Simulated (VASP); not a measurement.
# Pb₈Se₇: nudged elastic band

Pb₈Se₇, defect, 15 atoms in the cell. PBE, nudged elastic band; PAW potentials Pb_d, Se (PBE set).

Path: a Se atom hops into a neighbouring Se vacancy; Moving images: 1; Length of the hop (Å): 4.236.

## Input

INCAR.step1:
```
SYSTEM = Pb8Se7
PREC = Normal ; ENCUT = 250
EDIFF = 1E-6 ; ISMEAR = 0
SIGMA = 0.05 ; LREAL = .FALSE.
LASPH = .TRUE. ; NELM = 100
ALGO = Normal ; LWAVE = .FALSE.
LCHARG = .FALSE. ; ISYM = 0
IBRION = 2 ; NSW = 100
ISIF = 2 ; EDIFFG = -0.02
POTIM = 0.5 ; KPAR = 8
```

INCAR.step3, as INCAR.step1 but for:
```
- IBRION = 2
- ISIF = 2
- EDIFFG = -0.02
- POTIM = 0.5
+ IBRION = 1
+ POTIM = 0.3
+ EDIFFG = -0.05
+ SPRING = -5
+ IMAGES = 1
```

KPOINTS:
```
k-points
0
Gamma
  3 3 3
```

00/POSCAR:
```
Pb8Se7
1.0
    0.0000000000      4.4564510000      4.4151840000
   13.2198180000      0.0000000000      4.4151840000
   13.2198180000      4.4564510000      0.0000000000
Pb Se
8 7
Direct
    0.9541958100      0.3549436652      0.2954646116
    0.4470730462      0.8301390476      0.8036160156
    0.1722543032      0.0640410725      0.0796318781
    0.6694076319      0.5702166911      0.5837634062
    0.5608289939      0.1752202892      0.1897272811
    0.0614751681      0.6747932528      0.6903484116
    0.2422486947      0.4493862247      0.3955915705
    0.8540078792      0.8375849100      0.0073834200
    0.3064914723      0.9157567547      0.9430964262
    0.0566444514      0.1733005709      0.1928942065
    0.5518346955      0.6764648747      0.6980632846
    0.6676223678      0.0555218884      0.0853990841
    0.1624416782      0.5595977376      0.5813940328
    0.4327328584      0.3197153995      0.3095996471
    0.9387109491      0.8135936213      0.8160567240
```

01/POSCAR:
```
Pb8Se7
1.0
    0.0000000000      4.4564510000      4.4151840000
   13.2198180000      0.0000000000      4.4151840000
   13.2198180000      4.4564510000      0.0000000000
Pb Se
8 7
Direct
    0.9656994393      0.3469898193      0.2722365373
    0.4316995130      0.7829804077      0.8529698743
    0.1608199541      0.0593346653      0.0729941330
    0.6592166406      0.5622131508      0.5752283402
    0.5536654403      0.1681328637      0.1804179980
    0.0503277937      0.6704450495      0.6830264866
    0.2109244981      0.4623880687      0.3944269490
    0.8291458474      0.8935216688     -0.0450914785
    0.2938758215      0.9161254639      0.9424867074
    0.0428118697      0.1667087278      0.1864273274
    0.5423424608      0.6679610982      0.6917274938
    0.6578468610      0.0501691618      0.0757802569
    0.1528477971      0.5562683970      0.5758864290
    0.6086893707      0.3623657867      0.3920554487
    0.9180566927      0.8046716707      0.8214574968
```

02/POSCAR:
```
Pb8Se7
1.0
    0.0000000000      4.4564510000      4.4151840000
   13.2198180000      0.0000000000      4.4151840000
   13.2198180000      4.4564510000      0.0000000000
Pb Se
8 7
Direct
    0.8107503724      0.3453676620      0.2944294513
    0.4219406283      0.7337139184      0.9061149715
    0.1503890916      0.0540499004      0.0670123488
    0.6510625472      0.5543951052      0.5672296499
    0.5462276596      0.1607973530      0.1715348133
    0.0393289626      0.6649659667      0.6782948688
    0.3289712036      0.4459795304      0.3887280125
    0.8043553338      0.9371324248     -0.0862248276
    0.2920229435      0.9258107220      0.9293563886
    0.0277252536      0.1626931780      0.1822674965
    0.5326677368      0.6587237091      0.6865934875
    0.6496052131      0.0458478189      0.0660031449
    0.1461642940      0.5516037745      0.5690144157
    0.7873989938      0.4306850732      0.4243398353
    0.8893597663      0.7985098635      0.8273359429
```

POSCAR.step1:
```
Pb8Se7
1.0
    0.0000000000      4.4564510000      4.4151840000
   13.2198180000      0.0000000000      4.4151840000
   13.2198180000      4.4564510000      0.0000000000
Pb Se
8 7
Direct
    0.0099335000      0.4003525000      0.2400665000
    0.5099335000      0.9003525000      0.7400665000
    0.0996475000      0.9900665000      0.1503525000
    0.5996475000      0.4900665000      0.6503525000
    0.4900665000      0.0996475000      0.2599335000
    0.9900665000      0.5996475000      0.7599335000
    0.4003525000      0.5099335000      0.3496475000
    0.9003525000      0.0099335000      0.8496475000
    0.4220300000      0.0297240000      0.8279700000
    0.9702760000      0.0779700000      0.2797240000
    0.4702760000      0.5779700000      0.7797240000
    0.5779700000      0.9702760000      0.1720300000
    0.0779700000      0.4702760000      0.6720300000
    0.5297240000      0.4220300000      0.2202760000
    0.0297240000      0.9220300000      0.7202760000
```

POSCAR.step2:
```
Pb8Se7
1.0
    0.0000000000      4.4564510000      4.4151840000
   13.2198180000      0.0000000000      4.4151840000
   13.2198180000      4.4564510000      0.0000000000
Pb Se
8 7
Direct
    0.0099335000      0.4003525000      0.2400665000
    0.5099335000      0.9003525000      0.7400665000
    0.0996475000      0.9900665000      0.1503525000
    0.5996475000      0.4900665000      0.6503525000
    0.4900665000      0.0996475000      0.2599335000
    0.9900665000      0.5996475000      0.7599335000
    0.4003525000      0.5099335000      0.3496475000
    0.9003525000      0.0099335000      0.8496475000
    0.4220300000      0.0297240000      0.8279700000
    0.9702760000      0.0779700000      0.2797240000
    0.4702760000      0.5779700000      0.7797240000
    0.5779700000      0.9702760000      0.1720300000
    0.0779700000      0.4702760000      0.6720300000
    0.9220300000      0.5297240000      0.3279700000
    0.0297240000      0.9220300000      0.7202760000
```

Commands (each step's output is kept before the next begins):
```
cat potpaw_PBE.64/Pb_d/POTCAR potpaw_PBE.64/Se/POTCAR > POTCAR
cp INCAR.step1 INCAR
cp POSCAR.step1 POSCAR
mpirun -np 8 vasp_std > vasp.out
cp POSCAR.step2 POSCAR
mpirun -np 8 vasp_std > vasp.out
# 00 and 02 hold the relaxed ends, the second shifted as a whole so that the mean position stays; the images between are interpolated (pair-distance (IDPP))
cp INCAR.step3 INCAR
mpirun -np 8 vasp_std > vasp.out
```

## Result

- Barrier (eV): 0.984
- Barrier of the reverse step (eV): 0.985
- Energy of the second end over the first (eV): 0.000
- Top of the path (share of its length): 0.41
- Length of the path (Å): 5.90
- Steps of the band: 45
- Ionic steps, all stages: 185
- Electronic steps, all stages: 1462

Energy along the relaxed band:

| Image | Distance along the path (Å) | Energy above the first end (eV) | Slope along the path (eV/Å) | Largest force across the path (eV/Å) |
|---|---|---|---|---|
| 0 | 0.000 | 0.000 | relaxed end |  |
| 1 | 2.950 | 0.847 | -0.587 | 0.048 |
| 2 | 5.900 | -0.000 | relaxed end |  |

The cell is PbSe (16 atoms) with one Se atom missing.

No image sits on the top: the highest one reads 0.847 eV, and the cubic through energies and slopes puts the barrier at 0.984 eV.

The two ends have the same energy within 0.01 eV.

Limits: the cell holds 15 atoms, so the vacancy or interstitial meets its own images and the barrier isn't that of a lone defect.

VASP 6.6.1 took 4669 s on 8 cores (AMD EPYC 7R43 (Zen 3)), a shared host.
